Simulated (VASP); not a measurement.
Level of theory: PBEsol GGA, VASP's PBE PAW potentials (set 64) (plane waves; VASP).

VASP input:

### INCAR
```
LASPH  =  .TRUE.
ISIF  =  4
IBRION  =  2   ! conjugate gradients
PREC  =  Normal
NSW  =  50   ! most ionic steps
NELMIN  =  4
LREAL  =  .FALSE.
SIGMA  =  0.1   ! width (eV)
ALGO  =  Normal   ! blocked Davidson
LMAXMIX  =  4
EDIFFG  =  -0.03
SYSTEM  =  TiSe2 monolayer
NELM  =  100   ! most electronic steps
ENCUT  =  400
LCHARG  =  .FALSE.
GGA  =  PS   ! PBEsol
ISMEAR  =  1
EDIFF  =  1E-5   ! SCF stop (eV)
LWAVE  =  .TRUE.
```

KPOINTS:
```
Regular mesh
0
G
  18 18 1
0 0 0
```

**POSCAR**
```
TiSe2 monolayer
1.0
  3.4816835760   0.0000000000   0.0000000000
 -1.7408417879   3.0152264919   0.0000000000
  0.0000000000   0.0000000000  18.7734108733
Se Ti
2 1
Cartesian
  1.7408435289   1.0050744922   7.8776048036
 -0.0000017408   2.0101519997  10.8958060697
  0.0000000000   0.0000000000   9.3867054367
```

POTCAR, in this order: Se Ti_sv (PBE.64 set). Program: vasp_std.

Output

File OSZICAR:
```
       N       E                     dE             d eps       ncg     rms          rms(c)
DAV:   1     0.155159544556E+03    0.15516E+03   -0.10392E+04  1472   0.101E+03
DAV:   2    -0.197437141902E+01   -0.15713E+03   -0.15530E+03  1576   0.264E+02
DAV:   3    -0.214565561381E+02   -0.19482E+02   -0.19263E+02  2120   0.849E+01
DAV:   4    -0.222976280082E+02   -0.84107E+00   -0.84061E+00  1608   0.170E+01
DAV:   5    -0.223588535181E+02   -0.61226E-01   -0.61224E-01  1880   0.337E+00    0.132E+01
DAV:   6    -0.206480102560E+02    0.17108E+01   -0.39165E+01  1584   0.489E+01    0.101E+01
DAV:   7    -0.198305079477E+02    0.81750E+00   -0.26990E+01  1696   0.364E+01    0.561E+00
DAV:   8    -0.193879666505E+02    0.44254E+00   -0.47372E+00  1416   0.170E+01    0.171E+00
DAV:   9    -0.193570851882E+02    0.30881E-01   -0.21280E-01  1400   0.401E+00    0.676E-01
DAV:  10    -0.193535408518E+02    0.35443E-02   -0.36843E-02  1648   0.136E+00    0.194E-01
DAV:  11    -0.193532064318E+02    0.33442E-03   -0.43589E-03  1448   0.495E-01    0.136E-01
DAV:  12    -0.193528823100E+02    0.32412E-03   -0.23076E-03  1664   0.322E-01    0.337E-02
DAV:  13    -0.193529356746E+02   -0.53365E-04   -0.70036E-04  1416   0.114E-01    0.188E-02
DAV:  14    -0.193530893082E+02   -0.15363E-03   -0.16673E-04  1672   0.530E-02    0.200E-02
DAV:  15    -0.193532853703E+02   -0.19606E-03   -0.43664E-05  1224   0.431E-02    0.988E-03
DAV:  16    -0.193533467113E+02   -0.61341E-04   -0.11011E-05  1056   0.146E-02    0.425E-03
DAV:  17    -0.193533673204E+02   -0.20609E-04   -0.14194E-05  1192   0.120E-02    0.555E-03
DAV:  18    -0.193534067366E+02   -0.39416E-04   -0.69616E-06   896   0.165E-02    0.398E-03
DAV:  19    -0.193534369603E+02   -0.30224E-04   -0.46140E-06   920   0.161E-02    0.226E-03
DAV:  20    -0.193534472257E+02   -0.10265E-04   -0.80881E-07   688   0.718E-03    0.149E-03
DAV:  21    -0.193534581246E+02   -0.10899E-04   -0.91548E-07   872   0.305E-03    0.663E-04
DAV:  22    -0.193534595104E+02   -0.13857E-05   -0.68120E-08   592   0.155E-03
   1 F= -.19353460E+02 E0= -.19353541E+02  d E =-.193535E+02
       N       E                     dE             d eps       ncg     rms          rms(c)
DAV:   1    -0.193805512612E+02   -0.27093E-01   -0.10885E+00  1184   0.108E+01    0.752E-01
DAV:   2    -0.193763430837E+02    0.42082E-02   -0.14559E-01  1264   0.259E+00    0.582E-01
DAV:   3    -0.193719146021E+02    0.44285E-02   -0.66248E-02  1464   0.192E+00    0.364E-01
DAV:   4    -0.193694436811E+02    0.24709E-02   -0.61234E-03  1496   0.590E-01    0.108E-01
DAV:   5    -0.193691288354E+02    0.31485E-03   -0.10998E-03  1768   0.206E-01    0.348E-02
DAV:   6    -0.193690717252E+02    0.57110E-04   -0.46557E-05  1360   0.590E-02    0.178E-02
DAV:   7    -0.193690433656E+02    0.28360E-04   -0.41300E-05  1432   0.300E-02    0.751E-03
DAV:   8    -0.193690620094E+02   -0.18644E-04   -0.17538E-05   944   0.245E-02    0.683E-03
DAV:   9    -0.193691098162E+02   -0.47807E-04   -0.11165E-05   968   0.157E-02    0.255E-03
DAV:  10    -0.193691294205E+02   -0.19604E-04   -0.17261E-06   864   0.753E-03    0.226E-03
DAV:  11    -0.193691466456E+02   -0.17225E-04   -0.17339E-06   952   0.519E-03    0.710E-04
DAV:  12    -0.193691501148E+02   -0.34692E-05   -0.43871E-07   784   0.250E-03
   2 F= -.19369150E+02 E0= -.19369385E+02  d E =-.156906E-01
       N       E                     dE             d eps       ncg     rms          rms(c)
DAV:   1    -0.193716647904E+02   -0.25181E-02   -0.13417E-01  1184   0.380E+00    0.262E-01
DAV:   2    -0.193711329512E+02    0.53184E-03   -0.16442E-02  1264   0.870E-01    0.196E-01
DAV:   3    -0.193706570468E+02    0.47590E-03   -0.78675E-03  1480   0.659E-01    0.130E-01
DAV:   4    -0.193703298905E+02    0.32716E-03   -0.82824E-04  1488   0.220E-01    0.379E-02
DAV:   5    -0.193702847289E+02    0.45162E-04   -0.13823E-04  1752   0.737E-02    0.121E-02
DAV:   6    -0.193702785717E+02    0.61572E-05   -0.49903E-06   672   0.203E-02
   3 F= -.19370279E+02 E0= -.19370644E+02  d E =-.168191E-01
```

### OUTCAR
```
------------------------ aborting loop because EDIFF is reached ----------------------------------------
  FORCE on cell =-STRESS in cart. coord.  units (eV):
  Direction    XX          YY          ZZ          XY          YZ          ZX
  --------------------------------------------------------------------------------------
  Total        0.0452311      0.0452311     -0.0020381      0.0000000      0.0000000     -0.0000000
  in kB        0.3677014      0.3677014     -0.0165687      0.0000000      0.0000000     -0.0000000
  external PRESSURE =       0.2396114 kB  Pullay stress =       0.0000000 kB
  volume of cell :      197.08
      direct lattice vectors                 reciprocal lattice vectors
     3.461526084  0.000000000 -0.000000000     0.288889922  0.166790670 -0.000000000
    -1.730763042  2.997769592 -0.000000000    -0.000000000  0.333581341  0.000000000
     0.000000000  0.000000000 18.992693760     0.000000000  0.000000000  0.052651826
  FREE ENERGIE OF THE ION-ELECTRON SYSTEM (eV)
  ---------------------------------------------------
  free  energy   TOTEN  =       -19.3702785717 eV

  energy  without entropy=      -19.3713755393  energy(sigma->0) =      -19.37064423

 reached required accuracy - stopping structural energy minimisation
```
(Selected blocks of OUTCAR.)

CONTCAR:
```
TiSe2 monolayer
   1.00000000000000
     3.4615260835469348    0.0000000000009817   -0.0000000000000000
    -1.7307630416731963    2.9977695921115028   -0.0000000000000000
     0.0000000000000000    0.0000000000000000   18.9926937597873469
  Se              Ti
     2     1
Direct
     0.6666669999999968    0.3333330000000032    0.4181318695597022
     0.3333330000000032    0.6666669999999968    0.5818681304402978
     0.0000000000000000    0.0000000000000000    0.5000000000000000
```

The cell is a sheet with vacuum, built from TiSe2 (1T layered).
